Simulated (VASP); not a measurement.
Consider the following.

```
Na
1.0
    0.00000     2.66473     2.66473
    2.66473     0.00000     2.66473
    2.66473     2.66473     0.00000
Na
1
Direct
  0.00000   0.00000   0.00000
```

Method: PBEsol GGA, VASP's PBE PAW potentials (set 64) (plane waves; VASP). Settings: 400 eV cut-off, 11×11×11 Γ-centred mesh, first-order Methfessel-Paxton smearing of 0.10 eV, potentials Na_pv.

Energy and stress use the plane-wave basis of the starting cell.

**Question.** The ions, cell shape and volume are relaxed. Give the cell that the relaxation ends in.

**Answer.** 
```
Na
1.0
    0.00000     2.60545     2.60545
    2.60545     0.00000     2.60545
    2.60545     2.60545     0.00000
Na
1
Cartesian
  0.00000   0.00000   0.00000
```
Space group Fm-3m (225), at a tolerance of 0.03 Å.

**Question.** How do energy and volume change from the first to the last step?

**Answer.** The energy (σ→0) changes by -3.7 meV/atom and the volume by -6.5 %, in 3 ionic steps.

| step | E(σ→0) (eV) | max force (eV/Å) | pressure (GPa) | volume (Å³) |
|---|---|---|---|---|
| 1 | -1.3949 | 0.000 | -0.49 | 37.84 |
| 2 | -1.3966 | 0.000 | -0.37 | 37.21 |
| 3 | -1.3986 | 0.000 | 0.04 | 35.37 |

The structure was generated: Na was put into the fcc type (Fm-3m), which need not be its known phase. This run relaxes it. Symmetry was kept, so distortions that lower it aren't found.
